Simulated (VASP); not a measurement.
# MnS with r2SCAN: from relaxation to properties, part 5 of 7

What structure does MnS take at this level, and what are its properties? The start is a computed cell from the Materials Project.

VASP 6.6.1, plane waves and PAW; the level of theory is named at each step.

Still holding for the runs below: The magnetic order is the lowest of the few collinear ones that converged above; longer or canted patterns were not tried.

So far, gap on the k-mesh (eV): step 3 (magnetic order: antiferromagnetic within the cell) 1.70; step 4 (magnetic order: antiferromagnetic, q = (0, 0, 1/2)) 0.809; step 8 (relaxing cell and atoms (r2SCAN)) 1.67.

## (10) Bands along the symmetry lines (r2SCAN)

Level of this step: r2SCAN, spin-polarised from an antiferromagnetic start; plane waves and PAW (Mn_pv, S) (VASP).

Levels along the symmetry lines show where the bands peak and cross; KPOINTS_OPT computes them in the converged potential.

The input, INCAR:

```
SYSTEM = MnS
PREC = Accurate
ENCUT = 400
EDIFF = 1E-06
NELM = 100
ISMEAR = 0
SIGMA = 0.05
LREAL = .FALSE.
ALGO = Normal
METAGGA = R2SCAN
LASPH = .TRUE.
NBANDS = 35
ISPIN = 2
MAGMOM = 4.338 -4.338 0 0
LMAXMIX = 4
LORBIT = 11
LWAVE = .FALSE.
LCHARG = .FALSE.
KPAR = 8
```

The input, POSCAR:

```
MnS
1.0
   -3.6521368004      0.0000000000      0.0000000000
    1.8260684002     -3.1628432474      0.0000000000
    1.8260684002      1.0542810825      5.9296592904
Mn S
2 2
Direct
    0.0000000000      0.0000000000      0.0000000000
    0.0000000000      0.5000000000      0.5000000000
    0.4999991000      0.7499995500      0.2499986500
    0.5000009000      0.2500004500      0.7500013500
```

The input, KPOINTS:

```
Automatic mesh
0
Gamma
8 8 8
0 0 0
```

The input, KPOINTS_OPT:

```
Line mode
16
Line-mode
Reciprocal
  0.00000000   0.00000000   0.00000000 GAMMA
  0.00000000  -0.50000000   0.00000000 L

  0.00000000  -0.50000000   0.00000000 L
 -0.37548280  -0.31225860   0.18774140 B1

 -0.31225860  -0.31225860  -0.18774140 B
  0.00000000   0.00000000  -0.50000000 Z

  0.00000000   0.00000000  -0.50000000 Z
  0.00000000   0.00000000   0.00000000 GAMMA

  0.00000000   0.00000000   0.00000000 GAMMA
 -0.34387070  -0.34387070   0.34387070 X

 -0.34387070  -0.31225860   0.00000000 Q
 -0.50000000   0.00000000   0.00000000 F

 -0.50000000   0.00000000   0.00000000 F
 -0.46838790   0.00000000  -0.18774140 P1

 -0.46838790   0.00000000  -0.18774140 P1
  0.00000000   0.00000000  -0.50000000 Z

  0.00000000  -0.50000000   0.00000000 L
  0.00000000  -0.46838790  -0.34387070 P
```

The projector-augmented-wave data sets are Mn_pv and S (PBE family, release 64).

Run with:

```sh
> mpirun -np 8 vasp_std
```

The log of the run:

```text
[... set-up lines as in an earlier step ...]
 entering main loop
       N       E                     dE             d eps       ncg     rms          rms(c)
DAV:   1     0.329651892659E+03    0.32965E+03   -0.17777E+04  9572   0.101E+03
DAV:   2    -0.333267042685E+02   -0.36298E+03   -0.34354E+03  9474   0.324E+02
DAV:   3    -0.580911557124E+02   -0.24764E+02   -0.24322E+02 10833   0.948E+01
DAV:   4    -0.585462635170E+02   -0.45511E+00   -0.45397E+00 10087   0.130E+01
DAV:   5    -0.585539767453E+02   -0.77132E-02   -0.77119E-02 10696   0.181E+00    0.162E+01
DAV:   6    -0.497173199416E+02    0.88367E+01   -0.14765E+01  9613   0.393E+01    0.188E+01
DAV:   7    -0.500161917795E+02   -0.29887E+00   -0.17684E+00  9734   0.936E+00    0.113E+01
DAV:   8    -0.499819529597E+02    0.34239E-01   -0.22637E-01 10587   0.525E+00    0.643E+00
DAV:   9    -0.499927380840E+02   -0.10785E-01   -0.10817E-01 10331   0.264E+00    0.107E+00
DAV:  10    -0.499907408890E+02    0.19972E-02   -0.24760E-02 10526   0.156E+00    0.273E-01
DAV:  11    -0.499913442901E+02   -0.60340E-03   -0.16907E-03 10235   0.263E-01    0.113E-01
DAV:  12    -0.499916668776E+02   -0.32259E-03   -0.20838E-04 10051   0.989E-02    0.800E-02
DAV:  13    -0.499916826468E+02   -0.15769E-04   -0.43714E-05 10461   0.382E-02    0.559E-02
DAV:  14    -0.499917858612E+02   -0.10321E-03   -0.93705E-06 10025   0.241E-02    0.211E-02
DAV:  15    -0.499917958252E+02   -0.99639E-05   -0.47415E-06  9974   0.151E-02    0.721E-03
DAV:  16    -0.499918027625E+02   -0.69373E-05   -0.38492E-07  5523   0.402E-03    0.262E-03
DAV:  17    -0.499918002411E+02    0.25214E-05   -0.45655E-08  5255   0.162E-03    0.189E-03
DAV:  18    -0.499917988940E+02    0.13471E-05   -0.17166E-08  5219   0.110E-03    0.463E-04
DAV:  19    -0.499917982640E+02    0.63001E-06   -0.59968E-09  5147   0.497E-04
   1 F= -.49991798E+02 E0= -.49991798E+02  d E =-.251564E-22  mag=    -0.0000
 Start KPOINTS_OPT (optional k-point list driver)
k-point batch [1-65\144]
       N       E                     dE             ncg
DAV:   1    -0.610018941540E+04   -0.48574E+05     9644
DAV:   2    -0.292408860939E+05   -0.23141E+05     9464
DAV:   3    -0.307834469496E+05   -0.15426E+04    10802
DAV:   4    -0.308103434240E+05   -0.26896E+02    10227
DAV:   5    -0.308108505643E+05   -0.50714E+00    10762
DAV:   6    -0.308108689040E+05   -0.18340E-01    10352
DAV:   7    -0.308108698263E+05   -0.92236E-03    11994
DAV:   8    -0.308108698667E+05   -0.40411E-04     8641
DAV:   9    -0.308108698686E+05   -0.18899E-05     6202
DAV:  10    -0.308108698690E+05   -0.40782E-06     5851
[...]
k-point batch [131-144\144]
       N       E                     dE             ncg
DAV:   1     0.516309072623E+05   -0.17704E+05     2096
DAV:   2     0.466492068875E+05   -0.49817E+04     2059
DAV:   3     0.463230314073E+05   -0.32618E+03     2324
DAV:   4     0.463175137737E+05   -0.55176E+01     2200
DAV:   5     0.463174103411E+05   -0.10343E+00     2385
DAV:   6     0.463174066175E+05   -0.37236E-02     2295
DAV:   7     0.463174064456E+05   -0.17190E-03     2494
DAV:   8     0.463174064375E+05   -0.81388E-05     1993
DAV:   9     0.463174064371E+05   -0.36407E-06     1355
```

It took 3.6 min on 8 MPI ranks of AMD EPYC 7R43, shared host; peak memory 3 GiB.

From OUTCAR (step 10):

```text
   k-points           NKPTS =     65   k-points in BZ     NKDIM =     65   number of bands    NBANDS=     35

   NELECT =      38.0000    total number of electrons

 E-fermi :   6.6174

 k-point     4 :       0.3750    0.0000   -0.0000
  band No.  band energies     occupation
    ...
     15       3.4342      1.00000
     16       3.8603      1.00000
     17       3.8644      1.00000
     18       5.5385      1.00000
     19       5.8994      1.00000
     20       8.0760      0.00000
     21       9.1848      0.00000
     22       9.2008      0.00000
     23       9.5041      0.00000
     24       9.9191      0.00000
    ...

  Total       -0.0043663     -0.0043663      0.0025353      0.0000000      0.0000000      0.0000000
  in kB       -0.1021334     -0.1021334      0.0593035      0.0000000      0.0000000      0.0000000
  external PRESSURE =      -0.0483211 kB  Pullay stress =       0.0000000 kB

 POSITION                                       TOTAL-FORCE (eV/Angst)
 -----------------------------------------------------------------------------------
      0.00000      0.00000      0.00000        -0.000000     -0.000000     -0.000000
      1.82607     -1.05428      2.96483        -0.000000     -0.000000      0.000000
      0.00000     -2.10856      1.48241        -0.000000      0.000000     -0.000000
     -0.00000      0.00000      4.44725         0.000000      0.000000     -0.000000
 -----------------------------------------------------------------------------------
    total drift:                                0.000000      0.000000      0.000000

  FREE ENERGIE OF THE ION-ELECTRON SYSTEM (eV)
  ---------------------------------------------------
  free  energy   TOTEN  =       -49.9917982640 eV

  energy  without entropy=      -49.9917982640  energy(sigma->0) =      -49.99179826

[... 21 parts as in an earlier step ...]

[... 2 further parts left out ...]
```

The cell is typed on its shortest vectors, so the axes of tensors and the coordinates of k-points follow the printed cell and not the standard setting.

This step gave:

* bands: 35
* Fermi energy: 6.617 eV
* pressure: -0.004832 GPa
* least gap on mesh and path: 1.673 eV
* least direct gap on mesh and path: 2.119 eV

Both spin channels agree. Electronic bands along the path, in eV, zero at the valence-band top; v1 is the highest filled band, c1 the lowest empty one:

```
          point     v4     v3     v2     v1    c1    c2    c3    c4
              Γ  -1.27  -1.21  -1.14  -1.14  2.33  2.33  2.43  3.71
0.53 of the way  -2.14  -2.00  -0.83  -0.72  2.00  2.68  2.85  3.11
              L  -2.67  -2.36  -0.86  -0.70  1.73  2.89  3.11  3.27
0.53 of the way  -2.49  -2.22  -1.32  -0.85  2.39  2.45  2.95  3.01
             B1  -2.41  -2.38  -1.11  -0.81  2.42  2.56  2.97  3.01
      jump to B  -2.41  -2.38  -1.11  -0.81  2.42  2.56  2.97  3.01
0.47 of the way  -2.35  -1.91  -1.27  -0.73  2.26  2.34  3.06  3.23
              Z  -2.34  -2.31   0.00   0.00  2.20  2.23  2.23  3.27
0.47 of the way  -2.03  -2.00  -0.34  -0.34  2.28  2.28  2.30  3.45
              Γ  -1.27  -1.21  -1.14  -1.14  2.33  2.33  2.43  3.71
0.47 of the way  -2.36  -1.69  -1.39  -0.33  2.24  2.53  2.61  2.98
              X  -2.44  -2.32  -1.15  -0.83  2.39  2.64  2.89  3.01
      jump to Q  -2.44  -2.32  -1.15  -0.83  2.38  2.64  2.89  3.01
0.47 of the way  -2.49  -2.48  -0.93  -0.64  1.94  2.87  2.97  3.28
              F  -2.67  -2.47  -0.91  -0.45  1.67  2.58  3.04  3.15
0.47 of the way  -2.66  -2.44  -0.90  -0.48  1.68  2.64  3.04  3.14
             P1  -2.64  -2.37  -0.90  -0.61  1.71  2.88  3.04  3.12
0.47 of the way  -2.08  -2.00  -1.10  -0.85  1.98  2.64  2.79  3.05
              Z  -2.34  -2.31   0.00   0.00  2.20  2.23  2.23  3.27
      jump to L  -2.67  -2.36  -0.86  -0.70  1.73  2.89  3.11  3.27
0.47 of the way  -2.66  -2.35  -0.80  -0.77  1.73  2.97  3.11  3.37
              P  -2.64  -2.37  -0.90  -0.61  1.71  2.88  3.04  3.12
```

Of the projections kept (Mn, S), the largest for each band there; the rest of the weight can lie on other orbitals:

```csv
point,v4,v3,v2,v1,c1,c2,c3,c4
Γ,S 0.95,S 0.96,Mn 0.71,Mn 0.71,Mn 1.00,Mn 1.00,Mn 0.98,Mn 0.82
L,Mn 1.00,Mn 0.94,Mn 0.77,Mn 0.61,Mn 0.95,Mn 0.99,Mn 0.99,Mn 0.96
B1,Mn 0.90,Mn 0.90,Mn 0.76,Mn 0.69,Mn 1.00,Mn 0.98,Mn 0.97,Mn 0.95
B,Mn 0.90,Mn 0.90,Mn 0.76,Mn 0.69,Mn 1.00,Mn 0.98,Mn 0.97,Mn 0.95
Z,S 0.73,Mn 0.83,S 0.56,S 0.56,Mn 0.93,Mn 1.00,Mn 1.00,Mn 0.85
Γ,S 0.95,S 0.96,Mn 0.71,Mn 0.71,Mn 1.00,Mn 1.00,Mn 0.98,Mn 0.82
```

The path finds the gap of the mesh within 0.02 eV, so the mesh comes close to both band edges.

## (11) Density of states (r2SCAN)

A density of states needs more k-points than a total energy; ISMEAR = -5 takes tetrahedra, and LORBIT projects the states on the PAW spheres. The mesh is finer than in the run before.

Changes to INCAR since step 10:

```diff
@@ -5,3 +5,3 @@
 NELM = 100
-ISMEAR = 0
+ISMEAR = -5
 SIGMA = 0.05
@@ -19 +19,2 @@
 KPAR = 8
+NEDOS = 2001
```

POSCAR is that of step 10.

The input, KPOINTS:

```
Automatic mesh
0
Gamma
11 11 11
0 0 0
```

Run with:

```sh
> mpirun -np 8 vasp_std
```

The log of the run:

```text
[... set-up lines as in an earlier step ...]
 entering main loop
       N       E                     dE             d eps       ncg     rms          rms(c)
DAV:   1     0.327945247080E+03    0.32795E+03   -0.17776E+04 21659   0.100E+03
DAV:   2    -0.335876724129E+02   -0.36153E+03   -0.34226E+03 21369   0.325E+02
DAV:   3    -0.580989731193E+02   -0.24511E+02   -0.24089E+02 24054   0.944E+01
DAV:   4    -0.585465987189E+02   -0.44763E+00   -0.44653E+00 22716   0.129E+01
DAV:   5    -0.585543127868E+02   -0.77141E-02   -0.77130E-02 23912   0.181E+00    0.162E+01
DAV:   6    -0.497171101261E+02    0.88372E+01   -0.14751E+01 21607   0.393E+01    0.188E+01
DAV:   7    -0.500163778263E+02   -0.29927E+00   -0.17772E+00 21972   0.937E+00    0.113E+01
DAV:   8    -0.499822270886E+02    0.34151E-01   -0.22649E-01 23795   0.527E+00    0.643E+00
DAV:   9    -0.499930396178E+02   -0.10813E-01   -0.10830E-01 23324   0.264E+00    0.107E+00
DAV:  10    -0.499910306776E+02    0.20089E-02   -0.24801E-02 23646   0.157E+00    0.272E-01
DAV:  11    -0.499916259560E+02   -0.59528E-03   -0.17023E-03 22793   0.263E-01    0.113E-01
DAV:  12    -0.499919516259E+02   -0.32567E-03   -0.20849E-04 22537   0.988E-02    0.801E-02
DAV:  13    -0.499919672169E+02   -0.15591E-04   -0.44150E-05 23509   0.384E-02    0.561E-02
DAV:  14    -0.499920712274E+02   -0.10401E-03   -0.94899E-06 22397   0.243E-02    0.213E-02
DAV:  15    -0.499920815185E+02   -0.10291E-04   -0.48049E-06 22376   0.153E-02    0.725E-03
DAV:  16    -0.499920883806E+02   -0.68621E-05   -0.38748E-07 12186   0.404E-03    0.263E-03
DAV:  17    -0.499920858130E+02    0.25676E-05   -0.45866E-08 11714   0.162E-03    0.190E-03
DAV:  18    -0.499920844138E+02    0.13992E-05   -0.17373E-08 11531   0.111E-03    0.468E-04
DAV:  19    -0.499920837827E+02    0.63107E-06   -0.61289E-09 11363   0.503E-04
   1 F= -.49992084E+02 E0= -.49992084E+02  d E =0.000000E+00  mag=    -0.0000
```

The job ended after 3.9 min (8 MPI ranks; peak memory 3.4 GiB; 31 min of CPU time).

Parts of OUTCAR (step 11):

```text
   k-points           NKPTS =    146   k-points in BZ     NKDIM =    146   number of bands    NBANDS=     35

   NELECT =      38.0000    total number of electrons

 E-fermi :   6.2778

 spin component 1
 k-point     1 :       0.0000    0.0000    0.0000
  band No.  band energies     occupation
    ...
     15       5.0235      1.00000
     16       5.0235      1.00000
     17       5.0825      1.00000
     18       5.1457      1.00000
     19       5.1460      1.00000
     20       8.6157      0.00000
     21       8.6165      0.00000
     22       8.7246      0.00000
     23      10.0023      0.00000
     24      10.0025      0.00000
    ...

 k-point     2 :       0.0909    0.0000   -0.0000
  band No.  band energies     occupation
    ...
     15       4.4074      1.00000
     16       4.6172      1.00000
     17       4.6328      1.00000
     18       5.5398      1.00000
     19       5.6119      1.00000
     20       8.5643      0.00000
     21       8.7091      0.00000
     22       8.7508      0.00000
     23       9.6745      0.00000
     24       9.7313      0.00000
    ...

  Total       -0.0068465     -0.0068465      0.0020710     -0.0000000      0.0000000      0.0000000
  in kB       -0.1601498     -0.1601498      0.0484426     -0.0000000      0.0000000      0.0000000
  external PRESSURE =      -0.0906190 kB  Pullay stress =       0.0000000 kB

 POSITION                                       TOTAL-FORCE (eV/Angst)
 -----------------------------------------------------------------------------------
      0.00000      0.00000      0.00000        -0.000000      0.000000     -0.000000
      1.82607     -1.05428      2.96483        -0.000000     -0.000000      0.000000
      0.00000     -2.10856      1.48241         0.000000      0.000000     -0.000000
     -0.00000      0.00000      4.44725         0.000000      0.000000     -0.000000
 -----------------------------------------------------------------------------------
    total drift:                                0.000000      0.000000      0.000000

  FREE ENERGIE OF THE ION-ELECTRON SYSTEM (eV)
  ---------------------------------------------------
  free  energy   TOTEN  =       -49.9920837827 eV

  energy  without entropy=      -49.9920837827  energy(sigma->0) =      -49.99208378

[... 7 parts as in an earlier step ...]

[... 15 further parts left out ...]
```

Numbers from this step:

| Quantity | Value |
| --- | --- |
| irreducible k-points | 146 |
| Fermi energy | 6.278 eV |
| pressure | -0.009062 GPa |
| valence top at k | 0, 0, 0.4545 |
| conduction bottom at k | 0.4545, 0, 0.09091 |
| least direct gap at k | 0.4545, 0, 0 |
| gap on the k-mesh | 1.703 eV |
| least direct gap on the k-mesh | 2.132 eV |

The density of states has structure finer than the step of the table below, so its rows give means over 1 eV, whole bins alone (the curve runs from -12.0 to 6.41 eV). Peaks (eV: height): total -4.2: 10.4, -2.8: 9.86, -2.5: 7.49, 3.1: 10.3; Mn d -4.2: 4.86, -2.8: 7.02, -2.5: 5.77, 3.1: 8.34; S p -5.4: 1.91, -4.2: 2.41, -2.2: 1.11, -0.7: 1.47; Mn s -5.4: 0.266, 2.8: 0.25, 3.2: 0.336, 5.8: 0.294; Mn p -5.4: 0.214, -4.2: 0.114, 3.6: 0.103, 5.7: 0.256.

States under -12.0 eV and over 6.4 eV are left out; both spin channels agree and are summed. The density of states by energy, zero at the valence-band top; means over each step; values in states/eV/cell:

```
energy (eV)   total   Mn d     S p     Mn s     Mn p      S s
         -7  7.4e-5      0  2.3e-5   5.7e-6        0        0
         -6    1.57  0.170   0.447    0.137   0.0184   0.0129
         -5    2.95  0.524   0.855    0.101   0.0854   0.0279
         -4    5.09   2.09    1.25   0.0373   0.0793   0.0164
         -3    4.78   2.95   0.731   0.0325   0.0563   0.0105
         -2    3.57   2.11   0.684   0.0358   0.0482   0.0120
         -1    3.54   1.77   0.837   0.0355   0.0488   0.0488
          0   0.498  0.216   0.153  0.00185  0.00575  0.00604
          1       0      0       0        0        0        0
          2    2.59   1.83  0.0515   0.0684  0.00676   0.0113
          3    6.11   4.62   0.217    0.180   0.0579   0.0524
          4    1.80   1.14   0.134   0.0970   0.0448   0.0436
          5    1.40  0.200   0.107    0.198    0.111   0.0853
```

The gap on this mesh is 1.70 eV. In the top eV of the valence band the largest shares in the PAW spheres are Mn d 48 % and S p 26 %; in the lowest eV of the conduction band, Mn d 71 %. The rest lies in smaller channels or between the spheres.

(Part 5 of 7 ends here.)

[Lines on the potential files, build, host, timing and source positions are cut from VASP's logs without a mark.]

[Logs are printed without paths, hosts, clocks, repeated set-up lines and the standing remarks that a program may print on its own settings, such as how far it seeks lower states.]

[Hosts, paths, dates, database ids (printed as entryN), source tags and the programs' standing remarks are cut or masked in the printed files.]

[A measured line is paired with the nearest computed mode of its activity, which favours agreement.]

[In band tables of VASP the shares of atoms and orbitals are scaled to a sum of 1 inside the atoms' spheres.]
